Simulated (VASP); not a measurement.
Computed with PBEsol GGA, VASP's PBE PAW potentials (set 64) (plane waves; VASP).

VASP input:

### POSCAR
```
FeCo
1.0
  2.7980810810   0.0000000000   0.0000000000
  0.0000000000   2.7980810810   0.0000000000
  0.0000000000   0.0000000000   2.7980810810
Fe Co
1 1
Direct
  0.0000000000   0.0000000000   0.0000000000
  0.5000000000   0.5000000000   0.5000000000
```

INCAR:
```
ALGO = Normal
EDIFF = 1E-7
ENCUT = 400
GGA = PS
ISIF = 2
ISMEAR = -5
ISPIN = 2
LASPH = .True.
LCHARG = .True.
LMAXMIX = 4
LORBIT = 11
LREAL = .False.
LWAVE = .False.
MAGMOM = 2.7 1.8
NEDOS = 601
NELM = 100
PREC = Accurate
SYSTEM = FeCo
```

KPOINTS:
```
Automatic mesh
0
Gamma
15 15 15
0 0 0
```

POTCAR, in this order: Fe Co (PBE.64 set). Program: vasp_std.

The resulting files:

File OSZICAR:
```
       N       E                     dE             d eps       ncg     rms          rms(c)
DAV:   1     0.715624162577E+02    0.71562E+02   -0.67943E+03  6968   0.130E+03
DAV:   2    -0.169658334380E+02   -0.88528E+02   -0.81907E+02  6744   0.251E+02
DAV:   3    -0.189028222209E+02   -0.19370E+01   -0.18872E+01  7668   0.529E+01
DAV:   4    -0.189252400718E+02   -0.22418E-01   -0.22423E-01  8778   0.457E+00
DAV:   5    -0.189256052873E+02   -0.36522E-03   -0.36560E-03  7804   0.515E-01    0.169E+01
DAV:   6    -0.169477175540E+02    0.19779E+01   -0.15986E+01  6888   0.786E+01    0.842E+00
DAV:   7    -0.171237347590E+02   -0.17602E+00   -0.35219E+00  7396   0.477E+01    0.107E+01
DAV:   8    -0.167530272440E+02    0.37071E+00   -0.24358E+00  7912   0.365E+01    0.471E+00
DAV:   9    -0.167294865705E+02    0.23541E-01   -0.96762E-02  9956   0.723E+00    0.208E+00
DAV:  10    -0.167136412757E+02    0.15845E-01   -0.13009E-02 10168   0.229E+00    0.506E-01
DAV:  11    -0.167132637147E+02    0.37756E-03   -0.13822E-03  9816   0.717E-01    0.214E-01
DAV:  12    -0.167133238417E+02   -0.60127E-04   -0.12007E-04 10196   0.234E-01    0.706E-02
DAV:  13    -0.167133286998E+02   -0.48581E-05   -0.42869E-05 11326   0.159E-01    0.214E-02
DAV:  14    -0.167133210574E+02    0.76424E-05   -0.91842E-06 11522   0.655E-02    0.765E-03
DAV:  15    -0.167133209201E+02    0.13725E-06   -0.10439E-06  8480   0.216E-02    0.227E-03
DAV:  16    -0.167133207807E+02    0.13943E-06   -0.67977E-08  3596   0.413E-03    0.647E-04
DAV:  17    -0.167133209424E+02   -0.16173E-06   -0.18257E-08  3462   0.192E-03    0.241E-04
DAV:  18    -0.167133209759E+02   -0.33541E-07   -0.52223E-09  3438   0.121E-03
   1 F= -.16713321E+02 E0= -.16713321E+02  d E =0.000000E+00  mag=     4.4214
```

**OUTCAR**
```
------------------------ aborting loop because EDIFF is reached ----------------------------------------
  FORCE on cell =-STRESS in cart. coord.  units (eV):
  Direction    XX          YY          ZZ          XY          YZ          ZX
  --------------------------------------------------------------------------------------
  Total       -0.0941288     -0.0941288     -0.0941288     -0.0000000     -0.0000000      0.0000000
  in kB       -6.8841769     -6.8841769     -6.8841769     -0.0000000     -0.0000000      0.0000000
  external PRESSURE =      -6.8841769 kB  Pullay stress =       0.0000000 kB
  volume of cell :       21.91
      direct lattice vectors                 reciprocal lattice vectors
     2.798081081  0.000000000  0.000000000     0.357387785  0.000000000  0.000000000
     0.000000000  2.798081081  0.000000000     0.000000000  0.357387785  0.000000000
     0.000000000  0.000000000  2.798081081     0.000000000  0.000000000  0.357387785
  FREE ENERGIE OF THE ION-ELECTRON SYSTEM (eV)
  ---------------------------------------------------
  free  energy   TOTEN  =       -16.7133209759 eV

  energy  without entropy=      -16.7133209759  energy(sigma->0) =      -16.71332098

 total charge

# of ion       s       p       d       tot
------------------------------------------
    1        0.494   0.571   6.197   7.262
    2        0.504   0.552   7.267   8.323
--------------------------------------------------
tot          0.998   1.123  13.464  15.585

 magnetization (x)

# of ion       s       p       d       tot
------------------------------------------
    1       -0.003  -0.042   2.726   2.680
    2       -0.010  -0.049   1.790   1.731
--------------------------------------------------
tot         -0.013  -0.091   4.516   4.411
```
(Selected blocks of OUTCAR.)

For a metal the tetrahedron method with Blöchl corrections gives inexact stress and forces.

The structure was generated: FeCo was put into the CsCl type (Pm-3m), which need not be its known phase. It was relaxed first, which changed the volume by +7 %.
